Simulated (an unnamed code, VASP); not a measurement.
# ReAu2 (Au-Re-Au stack, (100) layers): VASP beside the unnamed code, part 2 of 2

One calculation is typed for both programs; each brings its own data sets. How far apart do they land? Of the first pair: The structure shown is the start of the unnamed-code relaxation below; VASP solves that cell, so the two are compared at the walk's first step.

VASP 6.6.1 and the unnamed code.

So far. Step 6 (VASP: single point, PBE, relaxed cell, pair 2): The run ends at a pressure of -0.03 GPa, with forces up to 0.028 eV/Å.

### Step 7. Differences

What differs besides the data sets and the points named for the pairs above, as far as they apply: the data sets hold 53 valence electrons in the unnamed code (on its default PAW (the set named soft_2) files) and 29 in VASP. Total energies have different zeros and are not compared.

The largest component of a force difference here is 9 meV/Å. Where the cell holds vacuum, a pressure given here is an average over it and none of the material.

### Step 8. The unnamed code: relaxation, PBE

The two programs are compared at the cell with which this relaxation starts, whose forces are those of its first step.

The structure compared here is the start of the unnamed-code relaxation; VASP solves that cell, so the two are compared at the walk's first step.

input.yaml

```yaml
crystal:
  lattice:
    - [2.7383637838, 0.0, 0.0]
    - [0.0, 2.7383637838, 0.0]
    - [0.0, 0.0, 31.577680479]
  atoms:
    - { symbol: Au, position: [0.0, 0.0, 0.1694129425] }
    - { symbol: Re, position: [0.5, 0.5, 0.2357494245] }
    - { symbol: Au, position: [0.0, 0.0, 0.3020859065] }
  periodic: [true, true, false]
kpoints:
  mp_grid: { grid: [9, 9, 1] }
hamiltonian:
  xc: pbe
scf:
  occupations: { method: methfessel_paxton, width: 0.2 }
output:
  forces: true
  stress: true
  eigenvalues: true
  write_density: true
  write_potential: true
  elf: true
  volumetric_format: npy
relax:
  adjacent_minimum: "off"
  f_tol: 0.001
  max_steps: 60
  cell: { stress_2d_tol: 0.002 }
```

Launch:

```bash
$ dft run input.yaml --threads 4 --pin off --max-ram 16384MiB --backend cpu --events-out ev --progress --plain --runs-dir out
```

Numbers of over 12 decimals in the logs are rounded to 6 here.

What it wrote:

```text
[...]
Crystal: 3 atoms, lattice volume = 236.790 Å³
Basis set: ecut = 420 eV, 4733 PW (Γ), exchange–correlation on 40×40×432 points (8 copies of the dense FFT grid, shifted against one another)
Bands: 32, of which v1, the nominal top of the filled ones, is band 27 counted from 1 (26 counted from 0)
Symmetry: 16 space group operations
[...]
k-points: 15 of 81
[...]
k-point 14: bands = [... 23 lower, -6.5379, -5.9340, -4.5360, -2.6868, -2.2870, -0.3651, -0.1957, 2.0363, ... 1 higher]
--- Relaxed structure (6 steps of the walk, 6 accepted, 1 SCFs on fresh bases) ---
[...]
cell:  # Å, volume = 235.0579 Å³
    - [2.728333, 0, 0]
    - [0, 2.728333, 0]
    - [0, 0, 31.577680479]
  atoms:
    - { symbol: Au, position: [0, 0, 0.169081] }
    - { symbol: Re, position: [0.5, 0.5, 0.235749] }
    - { symbol: Au, position: [0, 0, 0.302418] }
[key lines of the parts left out:]
SCF converged after 8 iterations
Free energy (F): -37164.427790 eV
Fermi energy:    -5.336281 eV
P = ½ c Tr σ = 0.0009 N/m
```

It took 18 s on 4 threads of Arm Neoverse V1, shared host; peak memory 0.62 GiB.

### Step 9. VASP: single point, PBE, start cell, pair 3

The same cell, functional, mesh and smearing now go to VASP, with its own data sets.

INCAR

```
SYSTEM = ReAu2
PREC = Accurate
ENCUT = 520
EDIFF = 1E-06
NELM = 120
ISMEAR = 1
SIGMA = 0.2
LREAL = .FALSE.
ALGO = Normal
GGA = PE
NBANDS = 20
LASPH = .TRUE.
LORBIT = 11
LWAVE = .FALSE.
LCHARG = .FALSE.
ISIF = 2
LDIPOL = .TRUE.
IDIPOL = 3
DIPOL = 0.5 0.5 0.236
LVHAR = .TRUE.
GGA_COMPAT = .FALSE.
NELMDL = -8
KPAR = 2
```

POSCAR

```
ReAu2
1.0
    2.7383640000      0.0000000000      0.0000000000
    0.0000000000      2.7383640000      0.0000000000
    0.0000000000      0.0000000000     31.5776800000
Au Re
2 1
Direct
    0.0000000000      0.0000000000      0.1694129524
    0.0000000000      0.0000000000      0.3020859037
    0.5000000000      0.5000000000      0.2357494281
```

KPOINTS

```
Automatic mesh
0
Gamma
9 9 1
0 0 0
```

Potentials, in the order of the species: Au and Re (PBE family, release 64).

Launch:

```bash
$ mpirun -np 2 vasp_std
```

What it wrote:

```text
[... set-up lines as in an earlier step ...]
 entering main loop
       N       E                     dE             d eps       ncg     rms          rms(c)
DAV:   1     0.159890956146E+03    0.15989E+03   -0.11039E+04   908   0.113E+03
DAV:   2    -0.716304803415E+01   -0.16705E+03   -0.15644E+03  1036   0.251E+02
DAV:   3    -0.177041449689E+02   -0.10541E+02   -0.97458E+01   936   0.639E+01
DAV:   4    -0.180526097919E+02   -0.34846E+00   -0.33773E+00   936   0.999E+00
[...]
DAV:  16    -0.165695630710E+02   -0.65592E-05   -0.87986E-06   880   0.271E-02    0.107E-02
DAV:  17    -0.165695702888E+02   -0.72178E-05   -0.41333E-06   684   0.416E-02    0.380E-03
DAV:  18    -0.165695712329E+02   -0.94411E-06   -0.28145E-07   440   0.120E-02
   1 F= -.16569571E+02 E0= -.16569227E+02  d E =-.103354E-02
```

OUTCAR, selected parts (step 9):

```text
  Total       -0.4769466     -0.4769466     -0.0917243      0.0000000     -0.0000000      0.0000000
  in kB       -3.2271397     -3.2271397     -0.6206297      0.0000000     -0.0000000      0.0000000
  external PRESSURE =      -2.3583030 kB  Pullay stress =       0.0000000 kB

 POSITION                                       TOTAL-FORCE (eV/Angst)
 -----------------------------------------------------------------------------------
      0.00000      0.00000      5.34967         0.000000      0.000000      0.012031
      0.00000      0.00000      9.53917         0.000000      0.000000     -0.012031
      1.36918      1.36918      7.44442         0.000000      0.000000     -0.000000
 -----------------------------------------------------------------------------------
    total drift:                                0.000000      0.000000     -0.000131

  FREE ENERGIE OF THE ION-ELECTRON SYSTEM (eV)
  ---------------------------------------------------
  free  energy   TOTEN  =       -16.5695712329 eV

  energy  without entropy=      -16.5685376932  energy(sigma->0) =      -16.56922672

[... 1 part as in an earlier step ...]

[... 2 further parts left out ...]
[key lines of the parts left out:]
E-fermi :  -2.3149
```

The run ends at a pressure of -0.24 GPa, with forces up to 0.012 eV/Å.

### Step 10. Differences

What differs besides the data sets and the points named for the pairs above, as far as they apply: the data sets hold 53 valence electrons in the unnamed code (on its default PAW (the set named soft_2) files) and 29 in VASP. Total energies have different zeros and are not compared.

The largest component of a force difference here is 5 meV/Å. Where the cell holds vacuum, a pressure given here is an average over it and none of the material.

### Step 11. What came out

```
r.m.s. force difference (single point, PBE, start cell, pair 1)   : 1.1 % of the r.m.s. force
r.m.s. force difference (single point, PBE, relaxed cell, pair 2) : 4.3 meV/Å
r.m.s. force difference (single point, PBE, start cell, pair 3)   : 2.6 meV/Å
```

In words: The r.m.s. force difference is 1.1 % of the r.m.s. force (single point, PBE, start cell, pair 1), within the 3 % picked in this series as the mark of a large difference. The data sets hold unlike numbers of valence electrons (53 in the unnamed code and 29 in VASP), so part of the differences may come from the potentials. 3 further pairs of this series are not shown here. Such differences can come from data sets, numerical settings and the points named under the comparisons, not from the functional's error against experiment.

[Lines on the potential files, build, host, timing and source positions are cut from VASP's logs without a mark.]

[Logs are printed without paths, hosts, clocks, repeated set-up lines and the standing remarks that a program may print on its own settings, such as how far it seeks lower states.]

[Hosts, paths, dates, database ids (printed as entryN), source tags and the programs' standing remarks are cut or masked in the printed files.]

[VASP runs that did not converge can be left out without a line of their own.]
